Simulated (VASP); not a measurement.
A snapshot from molecular dynamics of Ta, step 51; the first frame, the perfect lattice, has an electronic free energy F (no ionic kinetic energy) of -11.891 eV/atom. The Γ point alone samples so small a cell crudely.

Given:

```xyz
54
Lattice="9.9000 0.0000 0.0000 0.0000 9.9000 0.0000 0.0000 0.0000 9.9000" Properties=species:S:1:pos:R:3 pbc="T T T"
Ta     9.7022     9.3842     0.5860
Ta     3.3546     0.3448     9.1547
Ta     6.6912     0.4598     9.7140
Ta     0.2586     3.4195     0.7587
Ta     9.7732     0.0699     3.3907
Ta     1.2428     0.9412     1.3544
Ta     3.1281     3.0385     9.6060
Ta     3.2212     0.1835     4.2128
Ta     4.5971     1.5961     1.2122
Ta     6.7254     3.1997     9.2017
Ta     5.9595     0.5251     3.4009
Ta     7.7676     1.9508     1.6327
Ta     9.7357     5.9841     0.2532
Ta     9.8378     3.3611     3.0757
Ta     2.0243     5.2286     1.8501
Ta     3.3515     6.6900     9.8432
Ta     0.3925     9.4899     6.7981
Ta     1.4727     1.9292     5.1776
Ta     2.6794     2.6180     2.6493
Ta     4.7118     4.6468     1.0793
Ta     6.6109     6.5260     9.7748
Ta     3.2439     9.8470     6.7108
Ta     4.9976     1.9406     5.0576
Ta     6.0732     3.3873     2.9740
Ta     8.2720     5.5687     2.1227
Ta     7.0954     9.6078     6.9054
Ta     8.1026     1.4106     5.1252
Ta     0.4305     7.1428     3.3505
Ta     2.4654     8.6676     1.9310
Ta     0.0966     3.2426     6.5056
Ta     1.8444     4.9971     4.7448
Ta     3.7185     6.5548     3.3725
Ta     4.8998     8.1988     1.4360
Ta     1.6408     1.8326     8.2196
Ta     3.3154     3.6578     6.6909
Ta     4.6699     4.6341     5.0410
Ta     6.2551     6.3759     3.3237
Ta     7.2471     8.4060     2.2750
Ta     5.3010     1.7330     7.5589
Ta     6.7762     3.4915     6.1217
Ta     8.4075     4.7649     4.7041
Ta     8.6968     1.4862     8.1792
Ta     9.6797     6.2407     6.7020
Ta     1.5082     8.0349     5.2619
Ta     1.7926     5.1977     8.0848
Ta     3.7417     6.9202     6.3624
Ta     5.3439     8.7299     5.1565
Ta     4.8822     5.1151     7.9835
Ta     6.7907     6.8192     6.5956
Ta     8.5609     8.2973     5.2062
Ta     8.2757     4.6857     7.8705
Ta     1.5512     7.4468     8.7002
Ta     5.0982     8.5217     8.5034
Ta     8.2372     7.8065     8.6463
```

These are PBE GGA, VASP's PBE PAW potentials (set 64) (plane waves; VASP) values and carry that method's errors. Numerical set-up: PREC = Normal, LREAL = Auto, ISYM = 0, EDIFF = 1E-5, 300 eV cut-off, 1×1×1 Γ-centred mesh, Fermi-Dirac smearing of 0.22 eV, potentials Ta.

Q: Give F per atom of this frame and the forces (eV/Å).

A: -11.165 eV/atom.
```json
[
 {"atom": "Ta1", "Fx": "-2.56", "Fy": "-3.14", "Fz": "-1.83"},
 {"atom": "Ta2", "Fx": "-0.75", "Fy": "-2.32", "Fz": "3.13"},
 {"atom": "Ta3", "Fx": "-0.09", "Fy": "-2.55", "Fz": "0.98"},
 {"atom": "Ta4", "Fx": "0.40", "Fy": "-1.12", "Fz": "-4.79"},
 {"atom": "Ta5", "Fx": "0.07", "Fy": "-0.18", "Fz": "0.93"},
 {"atom": "Ta6", "Fx": "2.17", "Fy": "4.93", "Fz": "-1.05"},
 {"atom": "Ta7", "Fx": "0.72", "Fy": "3.44", "Fz": "1.40"},
 {"atom": "Ta8", "Fx": "-1.72", "Fy": "-0.93", "Fz": "-3.32"},
 {"atom": "Ta9", "Fx": "1.34", "Fy": "-1.03", "Fz": "0.67"},
 {"atom": "Ta10", "Fx": "-0.52", "Fy": "0.87", "Fz": "2.62"},
 {"atom": "Ta11", "Fx": "2.28", "Fy": "-0.16", "Fz": "-2.66"},
 {"atom": "Ta12", "Fx": "1.84", "Fy": "-1.14", "Fz": "0.48"},
 {"atom": "Ta13", "Fx": "0.17", "Fy": "2.16", "Fz": "-1.51"},
 {"atom": "Ta14", "Fx": "-0.10", "Fy": "-0.26", "Fz": "2.54"},
 {"atom": "Ta15", "Fx": "-1.45", "Fy": "-0.33", "Fz": "-0.20"},
 {"atom": "Ta16", "Fx": "3.58", "Fy": "-1.26", "Fz": "1.33"},
 {"atom": "Ta17", "Fx": "-1.33", "Fy": "2.19", "Fz": "2.59"},
 {"atom": "Ta18", "Fx": "1.02", "Fy": "-1.72", "Fz": "-1.03"},
 {"atom": "Ta19", "Fx": "1.00", "Fy": "1.62", "Fz": "1.95"},
 {"atom": "Ta20", "Fx": "0.81", "Fy": "1.56", "Fz": "0.46"},
 {"atom": "Ta21", "Fx": "-1.86", "Fy": "-2.14", "Fz": "2.00"},
 {"atom": "Ta22", "Fx": "0.07", "Fy": "0.05", "Fz": "-0.38"},
 {"atom": "Ta23", "Fx": "-1.52", "Fy": "0.34", "Fz": "-0.28"},
 {"atom": "Ta24", "Fx": "0.93", "Fy": "0.51", "Fz": "1.10"},
 {"atom": "Ta25", "Fx": "-0.72", "Fy": "-1.61", "Fz": "-0.27"},
 {"atom": "Ta26", "Fx": "-0.36", "Fy": "1.44", "Fz": "0.67"},
 {"atom": "Ta27", "Fx": "0.70", "Fy": "0.84", "Fz": "-1.37"},
 {"atom": "Ta28", "Fx": "-1.85", "Fy": "-2.22", "Fz": "-2.42"},
 {"atom": "Ta29", "Fx": "-1.68", "Fy": "-1.61", "Fz": "-0.34"},
 {"atom": "Ta30", "Fx": "-0.94", "Fy": "1.40", "Fz": "0.05"},
 {"atom": "Ta31", "Fx": "-1.04", "Fy": "-0.07", "Fz": "0.20"},
 {"atom": "Ta32", "Fx": "-1.32", "Fy": "1.10", "Fz": "0.61"},
 {"atom": "Ta33", "Fx": "0.64", "Fy": "0.57", "Fz": "0.43"},
 {"atom": "Ta34", "Fx": "-2.92", "Fy": "-0.56", "Fz": "-1.08"},
 {"atom": "Ta35", "Fx": "-2.14", "Fy": "-3.56", "Fz": "-0.32"},
 {"atom": "Ta36", "Fx": "0.73", "Fy": "2.74", "Fz": "-2.88"},
 {"atom": "Ta37", "Fx": "-0.51", "Fy": "-1.12", "Fz": "2.19"},
 {"atom": "Ta38", "Fx": "3.83", "Fy": "1.54", "Fz": "-1.12"},
 {"atom": "Ta39", "Fx": "-0.41", "Fy": "-0.26", "Fz": "2.57"},
 {"atom": "Ta40", "Fx": "0.01", "Fy": "-0.49", "Fz": "1.98"},
 {"atom": "Ta41", "Fx": "-0.29", "Fy": "1.59", "Fz": "0.07"},
 {"atom": "Ta42", "Fx": "-0.47", "Fy": "0.00", "Fz": "0.72"},
 {"atom": "Ta43", "Fx": "2.23", "Fy": "2.20", "Fz": "-1.29"},
 {"atom": "Ta44", "Fx": "2.23", "Fy": "-0.31", "Fz": "-0.29"},
 {"atom": "Ta45", "Fx": "0.24", "Fy": "-3.77", "Fz": "-0.31"},
 {"atom": "Ta46", "Fx": "-0.54", "Fy": "-0.48", "Fz": "1.29"},
 {"atom": "Ta47", "Fx": "-0.25", "Fy": "-2.52", "Fz": "-0.52"},
 {"atom": "Ta48", "Fx": "2.65", "Fy": "0.12", "Fz": "0.98"},
 {"atom": "Ta49", "Fx": "-1.38", "Fy": "-2.17", "Fz": "-0.27"},
 {"atom": "Ta50", "Fx": "-1.44", "Fy": "-0.82", "Fz": "-2.41"},
 {"atom": "Ta51", "Fx": "0.08", "Fy": "0.90", "Fz": "2.47"},
 {"atom": "Ta52", "Fx": "-3.12", "Fy": "6.79", "Fz": "-1.51"},
 {"atom": "Ta53", "Fx": "0.79", "Fy": "-2.01", "Fz": "-1.86"},
 {"atom": "Ta54", "Fx": "2.74", "Fy": "2.98", "Fz": "-1.13"}
]
```

The cell is a supercell, built from Ta (bcc). Its lattice is the typed one, not relaxed at this level.
